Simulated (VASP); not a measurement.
# GaF (P4/mmm) in VASP: reference runs

How does GaF come out in PBE? The cell is run as given.

Everything below comes from runs of VASP 6.6.1. Logs are shortened: lines on timing, memory, paths and dates and some standing lists are left out, and cuts for length are marked.

### 1 The structure

The structure is tetragonal, space group P4/mmm (No. 123). Conventional cell: a = 2.888 Å, b = 2.888 Å, c = 3.916 Å, α = 90.00°, β = 90.00°, γ = 90.00°. Ga (site symmetry 4/mmm) has 8 F at 2.83 Å and 4 Ga at 2.89 Å as nearest neighbours. F (site symmetry 4/mmm) is surrounded by 8 Ga at 2.83 Å and 4 F at 2.89 Å.

The cell was built by a generator and needn't be a form met in nature.

### 2 Single point, PBE

INCAR reads:

```
ALGO = Normal ; EDIFF = 1E-7
ENCUT = 520 ; GGA = PE
ISIF = 2 ; ISMEAR = -1
LASPH = T ; LCHARG = F
LREAL = F ; LWAVE = F
NBANDS = 17 ; NELM = 80
PREC = Accurate ; SIGMA = 0.05
```

KPOINTS reads:

```
k-points
0
Gamma
  9 9 7
```

POSCAR reads:

```
GaF
1.0
    2.8876551000      0.0000000000      0.0000000000
    0.0000000000      2.8876551000      0.0000000000
    0.0000000000      0.0000000000      3.9161309000
Ga F
1 1
Direct
    0.0000000000      0.0000000000      0.0000000000
    0.5000000000      0.5000000000      0.5000000000
```

Potentials or basis: VASP PAW PBE potentials, release 64 (Ga_d, F).

Command:

```
$ cat potpaw_PBE.64/Ga_d/POTCAR potpaw_PBE.64/F/POTCAR > POTCAR
$ mpirun -np 1 vasp_std > vasp.out
```

OUTCAR:

```text
EDIFF = 1E-7
   ENCUT = 520
   GGA = PE
   ISIF = 2
   ISMEAR = -1
   LASPH = T
   LREAL = F
   NELM = 80
   PREC = Accurate

 ion  position               nearest neighbor table
   1  0.000  0.000  0.000-
   2  0.500  0.500  0.500-

  LATTYP: Found a simple tetragonal cell.
 ALAT       =     2.8876551000
 C/A-ratio  =     1.3561629642

  Lattice vectors:

 A1 = (   2.8876551000,   0.0000000000,   0.0000000000)
 A2 = (   0.0000000000,   2.8876551000,   0.0000000000)
 A3 = (   0.0000000000,   0.0000000000,   3.9161309000)

Analysis of symmetry for initial positions (statically):
=====================================================================
 Subroutine PRICEL returns:
 Original cell was already a primitive cell.

 Routine SETGRP: Setting up the symmetry group for a
 simple tetragonal supercell.

 Subroutine GETGRP returns: Found 16 space group operations
 (whereof 16 operations were pure point group operations)
 out of a pool of 16 trial point group operations.

The static configuration has the point symmetry D_4h.

Analysis of symmetry for dynamics (positions and initial velocities):
=====================================================================
 Subroutine PRICEL returns:
 Original cell was already a primitive cell.

 Routine SETGRP: Setting up the symmetry group for a
 simple tetragonal supercell.

 Subroutine GETGRP returns: Found 16 space group operations
 (whereof 16 operations were pure point group operations)
 out of a pool of 16 trial point group operations.

The dynamic configuration has the point symmetry D_4h.

 Subroutine INISYM returns: Found 16 space group operations
 (whereof 16 operations are pure point group operations),
 and found     1 'primitive' translations

----------------------------------------------------------------------------------------

                                     Primitive cell

  volume of cell :      32.6549

  direct lattice vectors                    reciprocal lattice vectors
     2.887655100  0.000000000  0.000000000     0.346301745  0.000000000  0.000000000
     0.000000000  2.887655100  0.000000000     0.000000000  0.346301745  0.000000000
     0.000000000  0.000000000  3.916130900     0.000000000  0.000000000  0.255354079

  length of vectors
     2.887655100  2.887655100  3.916130900     0.346301745  0.346301745  0.255354079

  position of ions in fractional coordinates (direct lattice)
     0.000000000  0.000000000  0.000000000
     0.500000000  0.500000000  0.500000000

  ion indices of the primitive-cell ions
   primitive index   ion index
                 1           1
                 2           2

----------------------------------------------------------------------------------------

 KPOINTS: k-points

Automatic generation of k-mesh.
 Grid dimensions read from file:
 generate k-points for:    9    9    7

 Generating k-lattice:

  Cartesian coordinates                     Fractional coordinates (reciprocal lattice)
     0.038477972  0.000000000  0.000000000     0.111111111  0.000000000  0.000000000
     0.000000000  0.038477972  0.000000000     0.000000000  0.111111111  0.000000000
     0.000000000  0.000000000  0.036479154     0.000000000  0.000000000  0.142857143

  Length of vectors
     0.038477972  0.038477972  0.036479154

  Shift w.r.t. Gamma in fractional coordinates (k-lattice)
     0.000000000  0.000000000  0.000000000

 Subroutine IBZKPT returns following result:
 ===========================================

 Found     60 irreducible k-points:

 Following reciprocal coordinates:
            Coordinates               Weight
  0.000000  0.000000  0.000000      1.000000
  0.111111  0.000000  0.000000      4.000000
  0.222222  0.000000  0.000000      4.000000
  0.333333  0.000000  0.000000      4.000000
  0.444444  0.000000  0.000000      4.000000
  0.111111  0.111111  0.000000      4.000000
[... 16 lines left out ...]
  0.333333  0.111111  0.142857     16.000000
  0.444444  0.111111  0.142857     16.000000
 [... further k-points ...]
   k-points           NKPTS =     60   k-points in BZ     NKDIM =     60   number of bands    NBANDS=     17
   number of dos      NEDOS =    301   number of ions     NIONS =      2
   total plane-waves  NPLWV =  17280
   dimension x,y,z NGX =    24 NGY =   24 NGZ =   30
   dimension x,y,z NGXF=    48 NGYF=   48 NGZF=   60
   ions per type =               1   1
   NGX,Y,Z   is equivalent  to a cutoff of  13.82, 13.82, 12.74 a.u.
   NGXF,Y,Z  is equivalent  to a cutoff of  27.63, 27.63, 25.47 a.u.
 SYSTEM =  unknown system
   PREC   = accura    normal or accurate (medium, high low for compatibility)
   ISTART =      0    job   : 0-new  1-cont  2-samecut
   ICHARG =      2    charge: 1-file 2-atom 10-const
   ISPIN  =      1    spin polarized calculation?
   LNONCOLLINEAR =      F non collinear calculations
   LSORBIT =      F    spin-orbit coupling
   LASPH  =      T    aspherical Exc in radial PAW
   ENCUT  =  520.0 eV  38.22 Ry    6.18 a.u.   5.37  5.37  7.28*2*pi/ulx,y,z
   NELM   =     80;   NELMIN=  2; NELMDL= -5     # of ELM steps
   EDIFF  = 0.1E-06   stopping-criterion for ELM
   LREAL  =      F    real-space projection
   EDIFFG = 0.1E-05   stopping-criterion for IOM
   NSW    =      0    number of steps for IOM
   IBRION =     -1    ionic relax: 0-MD 1-quasi-New 2-CG
   NFREE  =      0    steps in history (QN), initial steepest desc. (CG)
   ISIF   =      2    stress and relaxation
   ISYM   =      2    0-nonsym 1-usesym 2-fastsym
   POTIM  = 0.5000    time-step for ionic-motion
   TEBEG  =    0.0;   TEEND  =   0.0 temperature during run
   PSTRESS=    0.0 pullay stress
   NELECT =      20.0000    total number of electrons
   NUPDOWN=      -1.0000    fix difference up-down
   EMIN   =  10.00;   EMAX   =-10.00  energy-range for DOS
   EFERMI =   0.00;   METHOD = LEGACY
   ISMEAR =    -1;   SIGMA  =   0.05  broadening in eV -4-tet -1-fermi 0-gaus
   EFERMI_NEDOS =   21; number of points for ismear=-14 and -15
   IALGO  =     38    algorithm
   IMIX   =      4    mixing-type and parameters
     AMIX     =   0.40;   BMIX     =  1.00
     AMIX_MAG =   1.60;   BMIX_MAG =  1.00
  volume/ion in A,a.u.               =      16.33       110.18
  Fermi-wavevector in a.u.,A,eV,Ry     =   1.390280  2.627248 26.298401  1.932878
  Thomas-Fermi vector in A             =   2.514230
   LORBIT       =      0    0 simple, 1 ext, 2 COOP (PROOUT), +10 PAW based schemes
   GGA     = PE    functional components
   LHFCALC =     F    Hartree Fock is set to
   AEXX    =    0.0000 exact exchange contribution
   IVDW    =     0    specifies the selected vdW correction
   LEPSILON=     F    determine dielectric tensor
   LRPA    =     F    only Hartree local field effects (RPA)
 non-spin polarized calculation
  energy-cutoff  :      520.00
  volume of cell :       32.65
 maximum number of plane-waves:       900
 NGX is ok and might be reduce to    24
   NGX = 11   NGY = 11   NGZ = 15

 number of electron      20.0000002 magnetization

 Free energy of the ion-electron system (eV)
  ---------------------------------------------------
  ext. energy  EPLUGINS =         0.00000000
  ---------------------------------------------------
  free energy    TOTEN  =        -7.17007017 eV

  energy without entropy =       -7.16952399  energy(sigma->0) =       -7.16979708

 E-fermi :   1.8932     XC(G=0):  -9.9305

 val. band max:        1.6951251200   @ k =   0.4444   0.4444   0.2857
 cond. band min:       2.0148322653   @ k =   0.4444   0.0000   0.0000
 fundamental gap:      0.3197071453
 Fermi energy:         1.8932181922

 k-point     1 :       0.0000    0.0000    0.0000
  band No.  band energies     occupation
      1     -19.4808      2.00000
      2     -12.6076      2.00000
      3     -12.4657      2.00000
      4     -12.3009      2.00000
      5     -12.3009      2.00000
      6     -12.2825      2.00000
[... 9 lines left out ...]
     16      18.9131      0.00000
     17      23.5797      0.00000

 k-point     2 :       0.1111    0.0000    0.0000
  band No.  band energies     occupation
      1     -19.4535      2.00000
      2     -12.5878      2.00000
      3     -12.4521      2.00000
      4     -12.3145      2.00000
      5     -12.2998      2.00000
      6     -12.2928      2.00000
[... 9 lines left out ...]
     16      20.0763      0.00000
     17      20.9430      0.00000

 k-point     3 :       0.2222    0.0000    0.0000
  band No.  band energies     occupation
      1     -19.3841      2.00000
      2     -12.5511      2.00000
      3     -12.4055      2.00000
      4     -12.3486      2.00000
      5     -12.3187      2.00000
      6     -12.2971      2.00000
[... 9 lines left out ...]
     16      18.5486      0.00000
     17      21.6599      0.00000

 k-point     4 :       0.3333    0.0000    0.0000
  band No.  band energies     occupation
      1     -19.3029      2.00000
      2     -12.5267      2.00000
      3     -12.3868      2.00000
      4     -12.3480      2.00000
      5     -12.3374      2.00000
      6     -12.2939      2.00000
[... 9 lines left out ...]
     16      18.1803      0.00000
     17      19.7407      0.00000
[... 343 lines left out ...]
      1     -19.3531      2.00000
      2     -12.5203      2.00000
      3     -12.3997      2.00000
      4     -12.3460      2.00000
      5     -12.3300      2.00000
      6     -12.3104      2.00000
[... 9 lines left out ...]
     16      19.1833      0.00000
     17      20.7734      0.00000

 k-point    23 :       0.3333    0.1111    0.1429
  band No.  band energies     occupation
      1     -19.2757      2.00000
      2     -12.4931      2.00000
      3     -12.3822      2.00000
      4     -12.3619      2.00000
      5     -12.3317      2.00000
      6     -12.3068      2.00000
[... 9 lines left out ...]
     16      18.2173      0.00000
     17      21.0198      0.00000

 k-point    24 :       0.4444    0.1111    0.1429
  band No.  band energies     occupation
      1     -19.2242      2.00000
      2     -12.4823      2.00000
      3     -12.4056      2.00000
      4     -12.3809      2.00000
      5     -12.3046      2.00000
      6     -12.2831      2.00000
[... 9 lines left out ...]
     16      16.8134      0.00000
     17      20.1500      0.00000

 [... further k-points ...]

------------------------ aborting loop because EDIFF is reached ----------------------------------------

  FORCE on cell =-STRESS in cart. coord.  units (eV):
  Direction    XX          YY          ZZ          XY          YZ          ZX
  --------------------------------------------------------------------------------------
  -------------------------------------------------------------------------------------
  Total        0.2451246      0.2451246     -2.8777570      0.0000000      0.0000000     -0.0000000
  in kB       12.0267892     12.0267892   -141.1942013      0.0000000      0.0000000     -0.0000000
  external PRESSURE =     -39.0468743 kB  Pullay stress =       0.0000000 kB

 VOLUME and BASIS-vectors are now :
 -----------------------------------------------------------------------------
  energy-cutoff  :      520.00
  volume of cell :       32.65
      direct lattice vectors                 reciprocal lattice vectors
     2.887655100  0.000000000  0.000000000     0.346301745  0.000000000  0.000000000
     0.000000000  2.887655100  0.000000000     0.000000000  0.346301745  0.000000000
     0.000000000  0.000000000  3.916130900     0.000000000  0.000000000  0.255354079

 POSITION                                       TOTAL-FORCE (eV/Angst)
 -----------------------------------------------------------------------------------
      0.00000      0.00000      0.00000         0.000000      0.000000      0.000000
      1.44383      1.44383      1.95807         0.000000      0.000000      0.000000
 -----------------------------------------------------------------------------------
    total drift:                                0.000000      0.000000     -0.000000

  FREE ENERGIE OF THE ION-ELECTRON SYSTEM (eV)
  ---------------------------------------------------
  free  energy   TOTEN  =        -7.1700701679 eV

  energy  without entropy=       -7.1695239876  energy(sigma->0) =       -7.16979708
```

Run time: 17 s. Hardware: 1 thread of AMD EPYC 9R45 (Zen 5), shared host; peak memory 0.13 GiB.

Results:

```
Free energy            : -7.1701 eV
Pressure               : -3.9 GPa
Band gap on the k mesh : 0.32 eV, indirect (least direct gap 1.57 eV)
```

Stress tensor (GPa, compression positive):
```
  1.20   0.00   0.00
  0.00   1.20   0.00
  0.00   0.00 -14.12
```

Levels at points of the mesh, in eV from the valence-band top:
| k point | band 8 | band 9 | band 10 | band 11 | band 12 | band 13 |
| --- | --- | --- | --- | --- | --- | --- |
| (0.00, 0.00, 0.00) | -3.44 | -1.80 | -1.80 | 5.75 | 9.32 | 10.35 |

Caveat: an odd mesh through Γ misses points on the zone boundary, where band edges often lie.
